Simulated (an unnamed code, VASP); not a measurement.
**TiSe2 in two plane-wave programs**

Aim: how closely do two programs agree when they are given the same cell, functional and k mesh? Of the first pair: The structure shown is the start of the unnamed-code relaxation below; VASP solves that cell, so the two are compared at the walk's first step.

Method: plane waves, with VASP 6.6.1 beside it; PBE, in the unnamed code.

## Step 1: Set-up

The cell holds 3 atoms: 1 Ti and 2 Se. Cell: a = 3.288 Å, b = 3.288 Å, c = 30.368 Å, α = 90.0°, β = 90.0°, γ = 120.0°. Vacuum lies along c. The height across the vacuum is the one that the program set for its solve, not the one typed.

## Step 2: unnamed code: relaxation, PBE

The unnamed code runs on its default PAW (the set named soft_2) files.

The two programs are compared at the cell with which this relaxation starts, whose forces are those of its first step.

Contents of input.yaml:

```yaml
crystal:
  lattice:
    - [3.2881, 0.0, 0.0]
    - [-1.64405, 2.8475781302, 0.0]
    - [0.0, 0.0, 18.9556959699]
  atoms:
    - { symbol: Ti, position: [0.0, 0.0, 0.5] }
    - { symbol: Se, position: [0.3333333333, 0.6666666667, 0.5866241446] }
    - { symbol: Se, position: [0.3333333333, 0.6666666667, 0.4133758554] }
  periodic: [true, true, false]
kpoints:
  mp_grid: { grid: [9, 9, 1] }
hamiltonian:
  xc: pbe
scf:
  occupations: { method: fermi_dirac, width: 0.02 }
relax:
  f_tol: 0.01
  max_steps: 80
  cell: {}
```

Launch:

```
$ dft run input.yaml --threads 8 --pin off --max-ram 14745MiB --backend cpu --events-out ev --progress --plain --runs-dir out
```

Numbers of over 12 decimals in the logs are rounded to 6 here.

The log of the run:

```text
Warning: crystal.periodic: the lattice vector that does not repeat stood 0.000° off the slab's normal, 18.956 Å along it as the deck builds it. The run solves the slab on a vector along the normal, 30.368 Å long, with every atom where it was (on the deck's vector they left 15.67 Å outside them, and the widest stretch free of ions among them is 1.64 Å). A fractional position that the run reports is one of the run's ce [...]
crystal.periodic: the lattice vector that does not repeat stood 0.000° off the slab's normal, 18.956 Å along it as the deck builds it. The run solves the slab on a vector along the normal, 30.368 Å long, with every atom where it was (on the deck's vector they left 15.67 Å outside them, and the widest stretch free of ions among them is 1.64 Å). A fractional position that the run reports is one of the run's cell, which [...]
Engine: dft, aarch64-unknown-linux-gnu
Pseudopotentials: kind: paw
Pseudopotential: Ti, paw, valence charge 12, recommended cutoff 420 eV (normal), Ti.paw
Pseudopotential: Se, paw, valence charge 16, recommended cutoff 420 eV (normal), Se.paw
Functional definition: PBE
  parameter kappa = 0.804
  parameter beta = 0.066725
  exchange = pbe_x(kappa = kappa, mu = beta*pi^2/3)
  correlation = pbe_c(beta = beta)
Crystal: 3 atoms, lattice volume = 284.340 Å³
Basis set: ecut = 420 eV, 5681 PW (Γ), exchange–correlation on 48×48×432 points (8 copies of the dense FFT grid, shifted against one another)
Bands: 27, of which v1, the nominal top of the filled ones, is band 22 counted from 1 (21 counted from 0)
Symmetry: 12 space group operations
Space group: P-6m2 (ITA 187), of the structure as read, at distance tolerance 6.6e-5 Å
k-points: 12 of 81 (time reversal used)
Non-local potential: Ti, projectors of the file, l = 0: 3, l = 1: 2, l = 2: 3, l = 3: 1
Non-local potential: Se, projectors of the file, l = 0: 2, l = 1: 2, l = 2: 3, l = 3: 1
PAW form: soft (Blöchl's): semilocal exchange-correlation on the pseudo side does not see the compensation charge
PAW one-centre angular grid: Ti, 590 points (default); XC on 64 Gauss nodes
PAW one-centre angular grid: Se, 590 points (default); XC on 64 Gauss nodes
Initial density: superposition of atomic densities (neutral atoms: chi_scale 0, normalization atom), corrected by the library's trained network
Initial wavefunctions: pseudopotential atomic-orbital guess
Functional: x = pbe(κ = 0.804, μ = 0.219515), c = pbe(β = 0.066725)
SCF iter   1: F=—  HF=-13440.573980 eV  |F-HF|=—  |Δ(HF+E_count)|=         —  Δρ=4.28e-3  dr2=1.40e-1  ethr=1.77e-3  ⟨swp⟩=12.8  Hψ=1991  notcnv=0
preconditioner: auto → LDOS  [insulator: Δε(μ)=0.147 eV  Ē_g=7.577 eV  σ=0.020 eV  W_gap=0.94  n_scr=18 (ndim 8)  ℏωp=8.8 eV  f_vac=0.768  D(μ)=0.21/eV (n_scr^D=2)  ε∞_Penn≈2.4  β→1.0]
[...]
SCF iter   2: F=—  HF=-13440.841551 eV  |F-HF|=—  |Δ(HF+E_count)|=   7.91e-3  Δρ=4.11e-3  dr2=1.16e-1  ethr=7.97e-5  ⟨swp⟩=3.7  Hψ=591  notcnv=0  recentre
SCF iter   3: F=—  HF=-13440.829933 eV  |F-HF|=—  |Δ(HF+E_count)|=   1.16e-2  Δρ=3.75e-4  dr2=1.27e-3  ethr=7.97e-5  ⟨swp⟩=3.5  Hψ=535  notcnv=0
SCF iter   4: F=—  HF=-13440.829742 eV  |F-HF|=—  |Δ(HF+E_count)|=   1.90e-4  Δρ=1.02e-4  dr2=3.61e-5  ethr=2.88e-6  ⟨swp⟩=3.0  Hψ=492  notcnv=0
SCF iter   5: F=—  HF=-13440.829766 eV  |F-HF|=—  |Δ(HF+E_count)|=   2.38e-5  Δρ=3.31e-5  dr2=5.17e-6  ethr=8.20e-8  ⟨swp⟩=3.7  Hψ=702  notcnv=0
SCF iter   6: F=—  HF=-13440.829767 eV  |F-HF|=—  |Δ(HF+E_count)|=   9.18e-7  Δρ=1.16e-5  dr2=3.37e-7  ethr=1.18e-8  ⟨swp⟩=3.2  Hψ=663  notcnv=0
SCF iter   7: F=-13440.829767 eV  HF=-13440.829767 eV  |F-HF|=3.26e-10  |Δ(HF+E_count)|=   2.68e-7  Δρ=2.63e-6  dr2=3.52e-8  ethr=6.82e-10  ⟨swp⟩=6.4  Hψ=1359  notcnv=0
SCF 3 converged in 7 iterations: F = -13440.829767 eV  dr2 = 3.52e-8
relax step   3: F+E_penalty+E_count = -13440.82976724 eV  Δ(F+E_penalty+E_count) = -1.131e-2 eV  max|allowed force component| = 1.678e-1 eV/Å  Δτ_max = 0.0200 Å  P = +0.113 N/m  Ω = 318.806 Å³  energy of the carried Pulay correction = -6.524e-4 eV  fix = [c, alpha, beta]  reactions: c +0.000 N/m  (7 SCF iters, dr2 threshold 3.00e-7 eV, accepted)
[...]
relax step   4: F+E_penalty+E_count = -13440.83237889 eV  Δ(F+E_penalty+E_count) = -2.612e-3 eV  max|allowed force component| = 3.295e-2 eV/Å  Δτ_max = 0.0195 Å  P = -0.106 N/m  Ω = 321.799 Å³  energy of the carried Pulay correction = -7.056e-4 eV  fix = [c, alpha, beta]  reactions: c -0.000 N/m  (6 SCF iters, dr2 threshold 3.00e-7 eV, accepted)
[...]
relax step   5: F+E_penalty+E_count = -13440.83262035 eV  Δ(F+E_penalty+E_count) = -2.415e-4 eV  max|allowed force component| = 1.682e-3 eV/Å  Δτ_max = 0.0036 Å  P = -0.005 N/m  Ω = 320.910 Å³  energy of the carried Pulay correction = -6.899e-4 eV  fix = [c, alpha, beta]  reactions: c -0.000 N/m  (5 SCF iters, dr2 threshold 6.78e-8 eV, accepted)
[...]
relax step   6: F+E_penalty+E_count = -13440.83362913 eV  Δ(F+E_penalty+E_count) = -1.009e-3 eV  max|allowed force component| = 1.381e-3 eV/Å  Δτ_max = 0.0000 Å  P = +0.018 N/m  Ω = 320.910 Å³  fix = [c, alpha, beta]  reactions: c +0.000 N/m  stress off target by 1.82e-2 N/m on what of the cell is left free  SCF on the basis re-selected at this cell (its energy is not comparable with the rows above)  (8 SCF iters)
basis re-selected at this cell: Δ(F+E_penalty+E_count) = -1.009e-3 eV, ΔP = +0.023 N/m vs the last step (what re-selecting the basis moved, of the pressure what is left beyond the Pulay correction that the steps carried, after the strain that the cell walked since its last selection, with what the two solves' SCF thresholds leave and, on support functions, any second-order correction that the steps lacked; it is no m [...]
SCF converged after 8 iterations
Free energy (F): -13440.833629 eV
Harris-Foulkes:  -13440.833629 eV  (|F-HF|=1.16e-10)
Internal energy: -13440.833629 eV  (E = F + TS)
E sigma→0 (E₀):  -13440.833629 eV
Entropy (-TS):   -0.000000 eV (-0.000 meV/atom)
Fermi energy:    -5.871257 eV
--- Per-component energies (eV) ---
  E_band       = -1581.106145
  E_kinetic    = 508.875207
  E_local      = -103648.044383  (includes V_loc(G=0)·N_el)
  E_nonlocal   = -1184.493871
  E_hartree    = 51396.420267
  E_xc         = -306.393957
  E_vxc        = -318.895164  (∫ρ·V_xc dr)
  E_paw        = -4869.255977  (= ΣΔE_a)
  E_vpaw       = 268.612836  (= ΣTr[D̂ρ^β])
  E_aug_tail   = -0.001112  (compensation charges beyond the density's cutoff)
  E_ewald      = 44662.060197
  E_smearing   = -0.000000  (= −TS)
  E_closure    = -0.000000  (closes the sum)
  Σ components = -13440.833629   (vs F -13440.833629, Δ=0.00e0)
--- Forces (eV/Å), atoms counted from 1 ---
  atom   1  Ti    -0.00000000    -0.00000000     0.00000000
  atom   2  Se    -0.00000000    -0.00000000     0.00138148
  atom   3  Se    -0.00000000    -0.00000000    -0.00138148
  max |Σ_I F_I| component: 1.23e-16 eV/Å
--- 2D stress c σ (N/m, compression-positive) ---
        0.018156      -0.000000       0.000000
        0.000000       0.018156       0.000000
        0.000000       0.000000       0.000000
  P = ½ c Tr σ = 0.0182 N/m
--- Relaxed structure (5 steps of the walk, 5 accepted, 1 SCFs on fresh bases) ---
  F+E_penalty+E_count = -13440.83362913 eV   max|allowed force component| = 1.381e-3 eV/Å   (the final SCF, on the basis selected at the relaxed cell)
  cell:  # Å, volume = 320.9104 Å³
    - [3.493155, 0.0, 0.0]
    - [-1.746578, 3.025161, 0.0]
    - [0.0, 0.0, 30.368084]
  atoms:
    - { symbol: Ti, position: [0, -2.878355989888598e-17, 0.312099] }
    - { symbol: Se, position: [0.333333, 0.666667, 0.365405] }
    - { symbol: Se, position: [0.333333, 0.666667, 0.258793] }
```

The job ended after 7.4 s (8 threads of Arm Neoverse V1, shared host; peak memory 0.78 GiB).

The column dr2 measures how far the density is from self-consistency, as an energy; F and HF (Harris–Foulkes) agree once it is small.

## Step 3: VASP: single point, PBE, start cell, pair 1

The same cell, functional, mesh and smearing now go to VASP, with its own data sets.

Lines of VASP's logs that name or quote its potential files are left out.

Contents of INCAR:

```
SYSTEM = TiSe2
PREC = Accurate
ENCUT = 400
EDIFF = 1E-06
NELM = 120
ISMEAR = -1
SIGMA = 0.02
LREAL = .FALSE.
ALGO = Normal
GGA = PE
NBANDS = 18
LASPH = .TRUE.
LORBIT = 11
LWAVE = .FALSE.
LCHARG = .FALSE.
ISIF = 2
LDIPOL = .TRUE.
IDIPOL = 3
DIPOL = 0.5 0.5 0.312
LVHAR = .TRUE.
GGA_COMPAT = .FALSE.
EFERMI = MIDGAP
NELMDL = -8
```

Contents of POSCAR:

```
TiSe2
1.0
    3.2881000000      0.0000000000      0.0000000000
   -1.6440500000      2.8475780000      0.0000000000
    0.0000000000      0.0000000000     30.3680840000
Ti Se
1 2
Direct
    0.0000000000      0.0000000000      0.3120989787
    0.3333332748      0.6666665496      0.3661695944
    0.3333332748      0.6666665496      0.2580283629
```

Contents of KPOINTS:

```
Automatic mesh
0
Gamma
9 9 1
0 0 0
```

The projector-augmented-wave data sets are Ti_sv and Se (PBE family, release 64).

Launch:

```
$ mpirun -np 1 vasp_std
```

The log of the run:

```text
[banner, memory and clock lines left out]
running    1 mpi-ranks, on    1 nodes
 distrk:  each k-point on    1 cores,    1 groups
 distr:  one band on    1 cores,    1 groups

 POSCAR found type information on POSCAR TiSe
 POSCAR found :  2 types and       3 ions
 LDA part: xc-table for (Slater+PW92), standard interpolation
 POSCAR, INCAR and KPOINTS ok, starting setup
 FFT: planning ... GRIDC
 FFT: planning ... GRID_SOFT
 FFT: planning ... GRID
 WAVECAR not read
 entering main loop
       N       E                     dE             d eps       ncg     rms          rms(c)
DAV:   1     0.157371148721E+03    0.15737E+03   -0.97527E+03   528   0.836E+02
DAV:   2     0.170372668623E+01   -0.15567E+03   -0.15124E+03   608   0.230E+02
DAV:   3    -0.190869288700E+02   -0.20791E+02   -0.20600E+02   748   0.780E+01
DAV:   4    -0.199175304331E+02   -0.83060E+00   -0.82842E+00   576   0.147E+01
DAV:   5    -0.199676087330E+02   -0.50078E-01   -0.50051E-01   658   0.287E+00
DAV:   6    -0.199680348341E+02   -0.42610E-03   -0.42608E-03   588   0.319E-01
DAV:   7    -0.199680469260E+02   -0.12092E-04   -0.12092E-04   678   0.467E-02
DAV:   8    -0.199680470147E+02   -0.88707E-07   -0.89193E-07   556   0.459E-03    0.129E+01
DAV:   9    -0.191521299823E+02    0.81592E+00   -0.27540E+01   506   0.412E+01    0.110E+01
DAV:  10    -0.181465069174E+02    0.10056E+01   -0.27235E+01   566   0.360E+01    0.612E+00
DAV:  11    -0.175583564877E+02    0.58815E+00   -0.28364E+00   506   0.142E+01    0.929E-01
DAV:  12    -0.175681203605E+02   -0.97639E-02   -0.10573E-01   572   0.228E+00    0.838E-01
DAV:  13    -0.175611250189E+02    0.69953E-02   -0.25082E-02   564   0.130E+00    0.247E-01
DAV:  14    -0.175601118423E+02    0.10132E-02   -0.28410E-03   564   0.385E-01    0.650E-02
[...]
DAV:  19    -0.175604607634E+02   -0.15797E-03   -0.96732E-06   500   0.175E-02    0.452E-03
DAV:  20    -0.175604874230E+02   -0.26660E-04   -0.95959E-07   462   0.532E-03    0.242E-03
DAV:  21    -0.175605337211E+02   -0.46298E-04   -0.15903E-06   458   0.404E-03    0.115E-03
DAV:  22    -0.175605410758E+02   -0.73547E-05   -0.38768E-07   436   0.179E-03    0.642E-04
DAV:  23    -0.175605565353E+02   -0.15460E-04   -0.75100E-07   370   0.220E-03    0.638E-04
DAV:  24    -0.175605603512E+02   -0.38159E-05   -0.13452E-07   402   0.199E-03    0.416E-04
DAV:  25    -0.175605635860E+02   -0.32348E-05   -0.13158E-07   392   0.156E-03    0.230E-04
DAV:  26    -0.175605643916E+02   -0.80557E-06   -0.91493E-09   276   0.576E-04
   1 F= -.17560564E+02 E0= -.17560007E+02  d E =-.111433E-02
```

(Part 1 of 2 ends here.)

[Lines on the potential files, build, host, timing and source positions are cut from VASP's logs without a mark.]

[Logs are printed without paths, hosts, clocks, repeated set-up lines and the standing remarks that a program may print on its own settings, such as how far it seeks lower states.]

[Hosts, paths, dates, database ids (printed as entryN), source tags and the programs' standing remarks are cut or masked in the printed files.]

[VASP runs that did not converge can be left out without a line of their own.]
